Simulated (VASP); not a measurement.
OSZICAR of a VASP run on Li₂S (antifluorite):

File OSZICAR:
```
       N       E                     dE             d eps       ncg     rms          rms(c)
DAV:   1     0.307806444482E+02    0.30781E+02   -0.57268E+03   580   0.116E+03
DAV:   2    -0.134894722812E+02   -0.44270E+02   -0.43197E+02   694   0.198E+02
DAV:   3    -0.215225882149E+02   -0.80331E+01   -0.79804E+01  1130   0.634E+01
DAV:   4    -0.220054600933E+02   -0.48287E+00   -0.48195E+00   934   0.207E+01
DAV:   5    -0.220245922355E+02   -0.19132E-01   -0.19124E-01  1010   0.309E+00    0.637E+00
DAV:   6    -0.177103448610E+02    0.43142E+01   -0.15035E+01   580   0.395E+01    0.209E+00
DAV:   7    -0.186933813006E+02   -0.98304E+00   -0.53092E+00   860   0.251E+01    0.277E+00
DAV:   8    -0.185488563791E+02    0.14452E+00   -0.94138E-01   806   0.747E+00    0.119E+00
DAV:   9    -0.199837069825E+02   -0.14349E+01   -0.23957E+00  1080   0.982E+00    0.236E+00
DAV:  10    -0.187071311906E+02    0.12766E+01   -0.48111E+01   580   0.236E+02    0.135E+00
DAV:  11    -0.189453576298E+02   -0.23823E+00   -0.37671E+00   584   0.274E+01    0.110E+00
DAV:  12    -0.186925176542E+02    0.25284E+00   -0.45147E-01   848   0.818E+00    0.119E+00
DAV:  13    -0.187968843785E+02   -0.10437E+00   -0.36871E-02   704   0.269E+00    0.928E-01
DAV:  14    -0.188038996170E+02   -0.70152E-02   -0.49054E-03   772   0.128E+00    0.722E-01
DAV:  15    -0.188289641194E+02   -0.25065E-01   -0.49130E-02   664   0.403E+00    0.382E-01
DAV:  16    -0.188240838016E+02    0.48803E-02   -0.20037E-03   642   0.554E-01    0.345E-01
DAV:  17    -0.188250797841E+02   -0.99598E-03   -0.37357E-03   598   0.105E+00    0.340E-01
DAV:  18    -0.188279114804E+02   -0.28317E-02   -0.16178E-02   644   0.210E+00    0.425E-01
DAV:  19    -0.188273414034E+02    0.57008E-03   -0.28398E-03   608   0.810E-01    0.415E-01
DAV:  20    -0.188260410778E+02    0.13003E-02   -0.16199E-03   630   0.299E-01    0.368E-01
DAV:  21    -0.188254028530E+02    0.63822E-03   -0.76379E-04   756   0.262E-01    0.358E-01
DAV:  22    -0.188256718233E+02   -0.26897E-03   -0.58691E-04   736   0.396E-01    0.299E-01
DAV:  23    -0.188254481024E+02    0.22372E-03   -0.34311E-04   722   0.259E-01    0.241E-01
DAV:  24    -0.188252634465E+02    0.18466E-03   -0.37094E-04   584   0.312E-01    0.197E-01
DAV:  25    -0.188250653429E+02    0.19810E-03   -0.52301E-05   690   0.718E-02    0.174E-01
DAV:  26    -0.188246971085E+02    0.36823E-03   -0.41211E-04   580   0.260E-01    0.931E-02
DAV:  27    -0.188246334752E+02    0.63633E-04   -0.34098E-04   592   0.183E-01    0.669E-02
DAV:  28    -0.188244727187E+02    0.16076E-03   -0.10980E-04   612   0.171E-01    0.543E-02
DAV:  29    -0.188244774452E+02   -0.47266E-05   -0.13559E-05  1048   0.367E-02    0.377E-02
DAV:  30    -0.188245457925E+02   -0.68347E-04   -0.13060E-05   592   0.643E-02    0.295E-02
DAV:  31    -0.188246017911E+02   -0.55999E-04   -0.91191E-06   590   0.587E-02    0.242E-02
DAV:  32    -0.188246790533E+02   -0.77262E-04   -0.48612E-05   584   0.137E-01    0.147E-02
DAV:  33    -0.188246966470E+02   -0.17594E-04   -0.10219E-05   592   0.609E-02    0.102E-02
DAV:  34    -0.188246944344E+02    0.22126E-05   -0.20366E-06   632   0.158E-02    0.735E-03
DAV:  35    -0.188247001416E+02   -0.57073E-05   -0.33546E-06   606   0.317E-02    0.508E-03
DAV:  36    -0.188247002072E+02   -0.65518E-07   -0.14809E-07   664   0.556E-03
   1 F= -.18824700E+02 E0= -.18824700E+02  d E =0.000000E+00
       N       E                     dE             ncg
       N       E                     dE             ncg
       N       E                     dE             ncg
```

Problem. Which electronic solver shows in the log?

Solution. It is blocked Davidson (ALGO = Normal, or the opening steps of other solvers). The INCAR had ALGO = Normal.

Problem. Can the final energy be trusted as converged?

Solution. The run converged. It stopped with EDIFF = 1E-7, NELM = 100 (TPSS meta-GGA, plane waves, VASP's PBE PAW potentials (set 64)).

The compound is Li2S in the antifluorite structure. It was relaxed first.
